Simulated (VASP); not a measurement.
Method: revPBE GGA, VASP's PBE PAW potentials (set 64) (plane waves; VASP).

The input files of a VASP run:

**KPOINTS**
```
k-points along high-symmetry lines
10
Line-mode
Reciprocal
  0.000000   0.000000   0.000000 ! GAMMA
  0.500000   0.000000   0.000000 ! M

  0.500000   0.000000   0.000000 ! M
  0.333333   0.333333   0.000000 ! K

  0.333333   0.333333   0.000000 ! K
  0.000000   0.000000   0.000000 ! GAMMA

  0.000000   0.000000   0.000000 ! GAMMA
  0.000000   0.000000   0.500000 ! A

  0.000000   0.000000   0.500000 ! A
  0.500000   0.000000   0.500000 ! L

  0.500000   0.000000   0.500000 ! L
  0.333333   0.333333   0.500000 ! H

  0.333333   0.333333   0.500000 ! H
  0.000000   0.000000   0.500000 ! A

  0.500000   0.000000   0.500000 ! L
  0.500000   0.000000   0.000000 ! M

  0.333333   0.333333   0.500000 ! H
  0.333333   0.333333   0.000000 ! K
```

INCAR:
```
SYSTEM = HfS2
PREC = Accurate
ENCUT = 520
EDIFF = 1E-7
NELM = 100
ALGO = Normal
LREAL = .FALSE.
LASPH = .TRUE.
ISMEAR = 0
SIGMA = 0.05
GGA = RE
LMAXMIX = 6
LWAVE = .FALSE.
LCHARG = .FALSE.
LORBIT = 11
ICHARG = 11
```

File POSCAR:
```
HfS2
1
    1.8351281071    -3.1785348984     0.0000000000
    1.8351281071     3.1785348984     0.0000000000
    0.0000000000     0.0000000000     7.8119647111
Hf S
1 2
Direct
  0.0000000000   0.0000000000   0.0000000000
  0.3333330000   0.6666670000   0.1848363478
  0.6666670000   0.3333330000   0.8151636522
```

POTCAR, in this order: Hf_pv S (PBE.64 set). Program: vasp_std. Read from the step before: CHGCAR.

What VASP printed:

OSZICAR:
```
       N       E                     dE             d eps       ncg     rms          rms(c)
DAV:   1     0.886298152454E+02    0.88630E+02   -0.11058E+04  3068   0.125E+03
DAV:   2    -0.153934606300E+02   -0.10402E+03   -0.10174E+03  3648   0.236E+02
DAV:   3    -0.214607599642E+02   -0.60673E+01   -0.59285E+01  3688   0.510E+01
DAV:   4    -0.215732384498E+02   -0.11248E+00   -0.11240E+00  3666   0.759E+00
DAV:   5    -0.215764788720E+02   -0.32404E-02   -0.32398E-02  3853   0.118E+00
DAV:   6    -0.215766134941E+02   -0.13462E-03   -0.13461E-03  3886   0.227E-01
DAV:   7    -0.215766179933E+02   -0.44992E-05   -0.44988E-05  3990   0.348E-02
DAV:   8    -0.215766181758E+02   -0.18248E-06   -0.18246E-06  3520   0.568E-03
DAV:   9    -0.215766181804E+02   -0.46434E-08   -0.46806E-08  3212   0.856E-04
   1 F= -.21576618E+02 E0= -.21576618E+02  d E =-.213420E-20
```

### OUTCAR
```
 val. band max:        0.6678824909   @ k =   0.0000   0.0000   0.0000

 cond. band min:       2.0614962965   @ k =   0.5000   0.0000   0.5000



 k-point     1 :       0.0000    0.0000    0.0000
  band No.  band energies     occupation
      1     -30.0563      2.00000
      2     -29.9466      2.00000
      3     -29.9466      2.00000
      4     -11.9948      2.00000
      5     -10.6382      2.00000
      6      -3.2583      2.00000
      7      -1.8726      2.00000
      8      -1.8726      2.00000
      9       0.0209      2.00000
     10       0.6679      2.00000
     11       0.6679      2.00000
     12       2.8108      0.00000
     13       2.8108      0.00000
     14       3.5057      0.00000
     15       5.9054      0.00000

 k-point     2 :       0.0556    0.0000    0.0000
  band No.  band energies     occupation
      1     -30.0553      2.00000
      2     -29.9517      2.00000
      3     -29.9477      2.00000
      4     -11.9608      2.00000
      5     -10.6410      2.00000
      6      -3.2206      2.00000
      7      -1.9452      2.00000
      8      -1.8542      2.00000
      9       0.0897      2.00000
     10       0.4366      2.00000
     11       0.5795      2.00000
     12       2.8377      0.00000
     13       2.9224      0.00000
     14       3.5689      0.00000
     15       6.0187      0.00000

 k-point     3 :       0.1111    0.0000    0.0000
  band No.  band energies     occupation
      1     -30.0526      2.00000
      2     -29.9663      2.00000
      3     -29.9511      2.00000
      4     -11.8615      2.00000
      5     -10.6488      2.00000
      6      -3.1119      2.00000
      7      -2.1151      2.00000
      8      -1.8032      2.00000
      9      -0.1124      2.00000
     10       0.2379      2.00000
     11       0.3679      2.00000
     12       2.8160      0.00000
     13       3.1995      0.00000
     14       3.7520      0.00000
     15       5.8594      0.00000

...
```

The density is held fixed in this step, so its total energy and stress have no physical meaning. Without a dispersion term in the relaxation, distances and binding between the weakly bound layers, chains or molecules are unreliable, and so is what depends on them. Unless said otherwise, spin-orbit coupling is left out, though it shifts the bands of the heavy elements here.

The compound is HfS2 in the 1T layered structure. It was relaxed first, which changed the volume by +37 %.
